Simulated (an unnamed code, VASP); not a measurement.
# InCl3 (InCl3 monolayer): VASP beside the unnamed code

Wanted: the spread between two codes on one cell, functional and k mesh. Of the first pair: The structure shown is the start of the unnamed-code relaxation below; VASP solves that cell, so the two are compared at the walk's first step.

Calculated with the unnamed code; plane waves, with VASP 6.6.1 beside it; PBE with D3(BJ).

## Step 1: The structure

The cell holds 8 atoms: 6 Cl and 2 In. Its edges and angles: a = 6.051 Å, b = 6.052 Å, c = 36.559 Å, α = 90.0°, β = 90.0°, γ = 120.0°. Vacuum lies along c.

## Step 2: unnamed code: relaxation, PBE with D3(BJ)

The unnamed code runs on its default PAW (the set named soft_2) files.

The two programs are compared at the cell with which this relaxation starts, whose forces are those of its first step.

File input.yaml:

```yaml
crystal:
  lattice:
    - [6.0515, 0.0, 0.0]
    - [-3.02575, 5.240752731, 0.0]
    - [0.0, 0.0, 36.5594840013]
  atoms:
    - { symbol: Cl, position: [0.64, 0.0, 0.4622603535] }
    - { symbol: Cl, position: [0.0, 0.64, 0.4622603535] }
    - { symbol: Cl, position: [0.36, 0.36, 0.4622603535] }
    - { symbol: In, position: [0.3333333333, 0.6666666667, 0.5] }
    - { symbol: In, position: [0.6666666667, 0.3333333333, 0.5] }
    - { symbol: Cl, position: [0.36, 0.0, 0.5377396465] }
    - { symbol: Cl, position: [0.0, 0.36, 0.5377396465] }
    - { symbol: Cl, position: [0.64, 0.64, 0.5377396465] }
  periodic: [true, true, false]
kpoints:
  mp_grid: { grid: [6, 6, 1] }
hamiltonian:
  xc: pbe
  dispersion: d3bj
scf:
  occupations: { method: fermi_dirac, width: 0.05 }
  convergence: { dr2_threshold: 1.0e-09 }
relax:
  f_tol: 0.004
  max_steps: 90
  cell: {}
output:
  write_potential: true
  write_density: true
  volumetric_format: npy
```

The run is started by

```bash
dft run input.yaml --threads 2 --pin off --max-ram 3072MiB --backend cpu --events-out ev --progress --plain --runs-dir out
```

Numbers of over 12 decimals in the logs are rounded to 6 here.

What it wrote:

```text
Warning: relax.cell: scf.convergence.dr2_threshold = 1e-9 eV is looser than the 4.91387113866e-10 eV advised for a relaxation that steers and ends on the stress (1e-10 eV for each atom of the cell: 8, times the square of relax.cell.stress_2d_tol = 0.05 N/m over 12.8 Å (the atoms' height at the walk's start and 5 Å past either face), 3.919e-2 GPa, over a crystal's default 0.05). What an SCF threshold leaves in a stress goes as its square root, and in the free energy as the threshold itself, and one threshold admits the most on a small cell: [figures from the program's tests cut] Set scf.convergence.dr2_threshold to 4.91387113866e-10 eV or tighter. [rest of the remark cut]
Engine: dft, aarch64-unknown-linux-gnu
Pseudopotentials: kind: paw
Pseudopotential: Cl, paw, valence charge 7, recommended cutoff 420 eV (normal), Cl.paw
Pseudopotential: In, paw, valence charge 13, recommended cutoff 420 eV (normal), In.paw
Functional definition: PBE
  parameter kappa = 0.804
  parameter beta = 0.066725
  exchange = pbe_x(kappa = kappa, mu = beta*pi^2/3)
  correlation = pbe_c(beta = beta)
Crystal: 8 atoms, lattice volume = 1159.463 Å³
Basis set: ecut = 420 eV, 22605 PW (Γ), exchange–correlation on 90×90×500 points (8 copies of the dense FFT grid, shifted against one another)
Bands: 42, of which v1, the nominal top of the filled ones, is band 34 counted from 1 (33 counted from 0)
Symmetry: 12 space group operations
Space group: P-31m (ITA 162), of the structure as read, at distance tolerance 1.1e-4 Å
k-points: 7 of 36
Non-local potential: Cl, projectors of the file, l = 0: 2, l = 1: 2, l = 2: 2
Non-local potential: In, projectors of the file, l = 0: 2, l = 1: 2, l = 2: 2, l = 3: 2
PAW form: soft (Blöchl's): semilocal exchange-correlation on the pseudo side does not see the compensation charge
PAW one-centre angular grid: Cl, 110 points (default); XC on 64 Gauss nodes
PAW one-centre angular grid: In, 590 points (default); XC on 64 Gauss nodes
Initial density: superposition of atomic densities (neutral atoms: chi_scale 0, normalization atom), corrected by the library's trained network
Initial wavefunctions: pseudopotential atomic-orbital guess
Functional: x = pbe(κ = 0.804, μ = 0.219515), c = pbe(β = 0.066725)
SCF iter   1: F=—  HF=-17681.055988 eV  |F-HF|=—  |Δ(HF+E_count)|=         —  Δρ=4.15e-4  dr2=2.70e-3  ethr=1.77e-3  ⟨swp⟩=14.4  Hψ=2166  notcnv=0  defer=7
preconditioner: auto → Resta (q_TF=auto, 1.701 Å⁻¹)  ε∞=1.4  [insulator: Δε(μ)=5.213 eV  Ē_g=14.507 eV  σ=0.050 eV  W_gap=1.00  n_scr=108 (ndim 8)  ℏωp=9.0 eV  f_vac=0.818  D(μ)=0.00/eV (n_scr^D=0)  ε∞_Penn≈1.4  vacuum switching on, ρ_ref=1.5e-2 e/Å³]
SCF iter   2: F=—  HF=-17681.052842 eV  |F-HF|=—  |Δ(HF+E_count)|=   3.15e-3  Δρ=2.32e-4  dr2=5.84e-4  ethr=3.98e-6  ⟨swp⟩=3.6  Hψ=792  notcnv=0  defer=16
SCF iter   3: F=—  HF=-17681.052861 eV  |F-HF|=—  |Δ(HF+E_count)|=   1.93e-5  Δρ=8.86e-5  dr2=8.31e-5  ethr=8.59e-7  ⟨swp⟩=3.0  Hψ=667  notcnv=0  defer=16
SCF iter   4: F=—  HF=-17681.053045 eV  |F-HF|=—  |Δ(HF+E_count)|=   1.84e-4  Δρ=1.51e-5  dr2=3.39e-6  ethr=1.22e-7  ⟨swp⟩=2.9  Hψ=498  notcnv=0  defer=16
SCF iter   5: F=—  HF=-17681.053054 eV  |F-HF|=—  |Δ(HF+E_count)|=   9.23e-6  Δρ=4.32e-6  dr2=1.56e-7  ethr=4.98e-9  ⟨swp⟩=3.0  Hψ=671  notcnv=0  defer=16
SCF iter   6: F=—  HF=-17681.053055 eV  |F-HF|=—  |Δ(HF+E_count)|=   9.46e-7  Δρ=1.13e-6  dr2=2.06e-8  ethr=2.29e-10  ⟨swp⟩=3.3  Hψ=683  notcnv=0  defer=16
SCF iter   7: F=-17681.053055 eV  HF=-17681.053055 eV  |F-HF|=4.61e-9  |Δ(HF+E_count)|=   1.60e-8  Δρ=2.38e-7  dr2=9.47e-10  ethr=1.47e-12  ⟨swp⟩=9.1  Hψ=2586  notcnv=0
SCF 1 converged in 7 iterations: F = -17681.053055 eV  dr2 = 9.47e-10
  greatest PAW one-centre occupation: 0.988 electrons in one spin orbital (limit 2), on the In atom at site 4 (counted from 0), in its partial waves of l = 2
relax step   1: F+E_penalty+E_count = -17681.05305483 eV  Δ(F+E_penalty+E_count) = +0.000e0 eV  max|allowed force component| = 1.967e0 eV/Å  Δτ_max = 0.0000 Å  P = +9.230 N/m  Ω = 1159.463 Å³  fix = [c, alpha, beta]  reactions: c +0.000 N/m  (7 SCF iters, accepted)
Crystal: 8 atoms, lattice volume = 1229.503 Å³
Basis set: ecut = 420 eV, 24087 PW (Γ), exchange–correlation on 90×90×500 points (8 copies of the dense FFT grid, shifted against one another)
Initial density: handed on by an earlier stage of this run
Initial wavefunctions: those handed on with the density
[...]
Initial wavefunctions: pseudopotential atomic-orbital guess (no wavefunctions were taken with the density)
iter 1 solved again at ethr=1.60e-7 eV; its pass at ethr=3.10e-3 eV (dr2=1.09e-4 eV) is discarded
SCF iter   1: F=—  HF=-17682.715697 eV  |F-HF|=—  |Δ(HF+E_count)|=         —  Δρ=6.36e-5  dr2=8.39e-6  ethr=1.60e-7  ⟨swp⟩=5.0  Hψ=3074  notcnv=0
preconditioner: auto → Resta (q_TF=auto, 1.663 Å⁻¹)  ε∞=1.4  [insulator: Δε(μ)=3.860 eV  Ē_g=13.658 eV  σ=0.050 eV  W_gap=1.00  n_scr=108 (ndim 8)  ℏωp=8.4 eV  f_vac=0.817  D(μ)=0.00/eV (n_scr^D=0)  ε∞_Penn≈1.4  vacuum switching on, ρ_ref=1.4e-2 e/Å³]
SCF iter   2: F=—  HF=-17682.716035 eV  |F-HF|=—  |Δ(HF+E_count)|=   3.37e-4  Δρ=2.96e-5  dr2=1.72e-6  ethr=1.23e-8  ⟨swp⟩=2.0  Hψ=518  notcnv=0
SCF iter   3: F=—  HF=-17682.715974 eV  |F-HF|=—  |Δ(HF+E_count)|=   6.07e-5  Δρ=6.87e-6  dr2=1.99e-7  ethr=2.53e-9  ⟨swp⟩=3.3  Hψ=644  notcnv=0
SCF iter   4: F=—  HF=-17682.715991 eV  |F-HF|=—  |Δ(HF+E_count)|=   1.65e-5  Δρ=1.59e-6  dr2=3.81e-8  ethr=2.93e-10  ⟨swp⟩=2.9  Hψ=641  notcnv=0
SCF iter   5: F=-17682.715992 eV  HF=-17682.715992 eV  |F-HF|=2.13e-8  |Δ(HF+E_count)|=   9.11e-7  Δρ=3.54e-7  dr2=6.99e-10  ethr=1.47e-12  ⟨swp⟩=29.9  Hψ=3004  notcnv=0
SCF 7 converged in 5 iterations: F = -17682.715992 eV  dr2 = 6.99e-10
relax step   7: F+E_penalty+E_count = -17682.71599165 eV  Δ(F+E_penalty+E_count) = -4.711e-3 eV  max|allowed force component| = 7.671e-4 eV/Å  Δτ_max = 0.0000 Å  P = -0.000 N/m  Ω = 1325.089 Å³  fix = [c, alpha, beta]  reactions: c -0.000 N/m  stress off target by 3.58e-4 N/m on what of the cell is left free  SCF on the basis re-selected at this cell (its energy is not comparable with the rows above)  (5 SCF iters)
basis re-selected at this cell: Δ(F+E_penalty+E_count) = -4.711e-3 eV, ΔP = -0.002 N/m vs the last step (what re-selecting the basis moved, of the pressure what is left beyond the Pulay correction that the steps carried, after the strain that the cell walked since its last selection, with what the two solves' SCF thresholds leave and, on support functions, any second-order correction that the steps lacked; it is no m [...]
WARN: The output density's exchange-correlation potential varies sharply where the density is thin. Do not read a vacuum level from v_tot or v_xc, or from such a field of the output density. On a cell that repeats whose density bears no net charge and no dipole along the vacuum's axis use v_es (v_loc + v_h of the components); under efield.dipole_correction with no amplitude use v_es + v_field, which holds any externa [...]
SCF converged after 5 iterations
Free energy (F): -17682.715992 eV
Harris-Foulkes:  -17682.715992 eV  (|F-HF|=2.13e-8)
Internal energy: -17682.715992 eV  (E = F + TS)
E sigma→0 (E₀):  -17682.715992 eV
Fermi energy:    -6.161565 eV
--- Per-component energies (eV) ---
  E_band       = -1010.178063
  E_kinetic    = 1451.069178
  E_local      = -93300.825712  (includes V_loc(G=0)·N_el)
  E_nonlocal   = 911.470026
  E_hartree    = 45726.953600
  E_xc         = -1067.768391
  E_vxc        = -923.952511  (∫ρ·V_xc dr)
  E_paw        = -12274.741905  (= ΣΔE_a)
  E_vpaw       = -601.849149  (= ΣTr[D̂ρ^β])
  E_aug_tail   = 0.000595  (compensation charges beyond the density's cutoff)
  E_ewald      = 40872.275006
  E_disp       = -1.148389  (pairwise vdW)
  E_smearing   = -0.000000  (= −TS)
  E_closure    = -0.000000  (closes the sum)
  Σ components = -17682.715992   (vs F -17682.715992, Δ=0.00e0)
--- Forces (eV/Å), atoms counted from 1 ---
  atom   1  Cl    -0.00037636     0.00000000     0.00076714
  atom   2  Cl     0.00018818    -0.00032594     0.00076714
  atom   3  Cl     0.00018818     0.00032594     0.00076714
  atom   4  In    -0.00000000    -0.00000000    -0.00000000
  atom   5  In    -0.00000000     0.00000000     0.00000000
  atom   6  Cl     0.00037636     0.00000000    -0.00076714
  atom   7  Cl    -0.00018818     0.00032594    -0.00076714
  atom   8  Cl    -0.00018818    -0.00032594    -0.00076714
  max |Σ_I F_I| component: 1.27e-17 eV/Å
--- 2D stress c σ (N/m, compression-positive) ---
       -0.000358       0.000000      -0.000000
        0.000000      -0.000358       0.000000
       -0.000000       0.000000      -0.000000
  P = ½ c Tr σ = -0.0004 N/m
--- Band table (eV; the first three rows and the last of 7) ---
  k-point 0: bands = [... 30 lower, -8.2879, -8.2879, -8.1819, -8.1819, -4.3138, -3.8592, -1.5645 (-1.5645°), -0.3694 (-0.3698°), ... 4 higher]
  k-point 1: bands = [... 30 lower, -8.4613, -8.3668, -8.2127, -8.1888, -4.1705, -3.8728, -1.3089 (-1.3089°), -0.5242 (-0.5242°), ... 4 higher]
  k-point 2: bands = [... 30 lower, -8.3919, -8.2894, -8.2746, -8.2735, -3.9988, -3.8806, -0.8673 (-0.8673°), -0.6100 (-0.6100°), ... 4 higher]
  k-point 6: bands = [... 30 lower, -8.5003, -8.2788, -8.1822, -8.1822, -3.9565, -3.9565, -0.9928, -0.9928, ... 4 higher]
  ° read free of the cell's end (the report's vacuum.weakly_bound_levels)
--- Relaxed structure (6 steps of the walk, 6 accepted, 1 SCFs on fresh bases) ---
  F+E_penalty+E_count = -17682.71599165 eV   max|allowed force component| = 7.671e-4 eV/Å   (the final SCF, on the basis selected at the relaxed cell)
  cell:  # Å, volume = 1325.0888 Å³
    - [6.469298, 0.0, 0]
    - [-3.234649, 5.602576, 0]
    - [0, 0, 36.5594840013]
  atoms:
    - { symbol: Cl, position: [0.646075, -4.965098235932908e-19, 0.460107] }
    - { symbol: Cl, position: [5.551115123125783e-17, 0.646075, 0.460107] }
    - { symbol: Cl, position: [0.353925, 0.353925, 0.460107] }
    - { symbol: In, position: [0.333333, 0.666667, 0.500000] }
    - { symbol: In, position: [0.666667, 0.333333, 0.500000] }
    - { symbol: Cl, position: [0.353925, -4.965098235932766e-19, 0.539893] }
    - { symbol: Cl, position: [-5.551115123125783e-17, 0.353925, 0.539893] }
    - { symbol: Cl, position: [0.646075, 0.646075, 0.539893] }
```

It took 2.8 min on 2 threads of Arm Neoverse N1, shared host; peak memory 1.5 GiB.

## Step 3: VASP: single point, PBE with D3(BJ), start cell, pair 1

The same cell, functional, mesh and smearing now go to VASP, with its own data sets.

Lines of VASP's logs that name or quote its potential files are left out.

File INCAR:

```
SYSTEM = InCl3
PREC = Accurate
ENCUT = 400
EDIFF = 1E-06
NELM = 120
ISMEAR = -1
SIGMA = 0.05
LREAL = .FALSE.
ALGO = Normal
GGA = PE
IVDW = 12
NBANDS = 42
LORBIT = 11
LWAVE = .FALSE.
LCHARG = .FALSE.
ISIF = 2
LDIPOL = .TRUE.
IDIPOL = 3
DIPOL = 0.5 0.5 0.5
LVHAR = .TRUE.
LASPH = .TRUE.
GGA_COMPAT = .FALSE.
EFERMI = MIDGAP
NELMDL = -8
KPAR = 2
```

File POSCAR:

```
InCl3
1.0
    6.0515000000      0.0000000000      0.0000000000
   -3.0257500000      5.2407530000      0.0000000000
    0.0000000000      0.0000000000     36.5594840000
Cl In
6 2
Direct
    0.6400000000      0.0000000000      0.4622603536
    0.0000000076      0.6400000153      0.4622603536
    0.3599999924      0.3599999847      0.4622603536
    0.3600000000      0.0000000000      0.5377396464
    0.9999999924      0.3599999847      0.5377396464
    0.6400000076      0.6400000153      0.5377396464
    0.3333333015      0.6666666031      0.5000000000
    0.6666666985      0.3333333969      0.5000000000
```

File KPOINTS:

```
Automatic mesh
0
Gamma
6 6 1
0 0 0
```

PAW data sets: Cl and In_d (PBE family, release 64).

The run is started by

```bash
mpirun -np 2 vasp_std
```

What it wrote:

```text
[banner, memory and clock lines left out]
running    2 mpi-ranks, on    1 nodes
 distrk:  each k-point on    1 cores,    2 groups
 distr:  one band on    1 cores,    1 groups

 POSCAR found type information on POSCAR ClIn
 POSCAR found :  2 types and       8 ions
 LDA part: xc-table for (Slater+PW92), standard interpolation
 POSCAR, INCAR and KPOINTS ok, starting setup
 FFT: planning ... GRIDC
 FFT: planning ... GRID_SOFT
 FFT: planning ... GRID
 WAVECAR not read
 entering main loop
       N       E                     dE             d eps       ncg     rms          rms(c)
DAV:   1     0.619646509468E+03    0.61965E+03   -0.21085E+04   732   0.944E+02
DAV:   2     0.108129345381E+03   -0.51152E+03   -0.49248E+03   858   0.249E+02
DAV:   3    -0.176583091131E+02   -0.12579E+03   -0.12538E+03   702   0.137E+02
DAV:   4    -0.241339660963E+02   -0.64757E+01   -0.64537E+01   774   0.431E+01
DAV:   5    -0.243053275722E+02   -0.17136E+00   -0.17111E+00   844   0.693E+00
DAV:   6    -0.243119941315E+02   -0.66666E-02   -0.66649E-02   872   0.125E+00
DAV:   7    -0.243121275003E+02   -0.13337E-03   -0.13329E-03   864   0.175E-01
DAV:   8    -0.243121319204E+02   -0.44201E-05   -0.44195E-05   888   0.310E-02    0.164E+01
DAV:   9    -0.232121335532E+02    0.11000E+01   -0.20462E+00   864   0.204E+01    0.110E+01
DAV:  10    -0.231554041658E+02    0.56729E-01   -0.17712E+00   924   0.138E+01    0.212E+00
DAV:  11    -0.231075475361E+02    0.47857E-01   -0.46978E-01   898   0.943E+00    0.127E+00
DAV:  12    -0.231097700759E+02   -0.22225E-02   -0.34106E-02   674   0.940E-01    0.391E-01
DAV:  13    -0.231099221106E+02   -0.15203E-03   -0.27769E-03   912   0.835E-01    0.213E-01
DAV:  14    -0.231100061271E+02   -0.84016E-04   -0.67727E-04   918   0.250E-01    0.994E-02
[...]
DAV:  21    -0.231106892495E+02   -0.17789E-04   -0.14397E-06   514   0.896E-03    0.360E-03
DAV:  22    -0.231106976698E+02   -0.84203E-05   -0.69804E-07   492   0.552E-03    0.557E-03
DAV:  23    -0.231107035708E+02   -0.59010E-05   -0.16098E-07   470   0.309E-03    0.130E-03
DAV:  24    -0.231107156789E+02   -0.12108E-04   -0.18363E-07   456   0.498E-03    0.266E-03
DAV:  25    -0.231107235558E+02   -0.78769E-05   -0.20463E-07   452   0.335E-03    0.111E-03
DAV:  26    -0.231107248924E+02   -0.13366E-05   -0.79986E-08   494   0.167E-03    0.419E-04
DAV:  27    -0.231107260322E+02   -0.11398E-05   -0.28325E-08   418   0.125E-03    0.365E-04
DAV:  28    -0.231107269459E+02   -0.91365E-06   -0.15343E-08   428   0.939E-04
   1 F= -.24475627E+02 E0= -.24475627E+02  d E =0.000000E+00
```

(Part 1 of 2 ends here.)

[Lines on the potential files, build, host, timing and source positions are cut from VASP's logs without a mark.]

[Logs are printed without paths, hosts, clocks, repeated set-up lines and the standing remarks that a program may print on its own settings, such as how far it seeks lower states.]

[Hosts, paths, dates, database ids (printed as entryN), source tags and the programs' standing remarks are cut or masked in the printed files.]

[VASP runs that did not converge can be left out without a line of their own.]
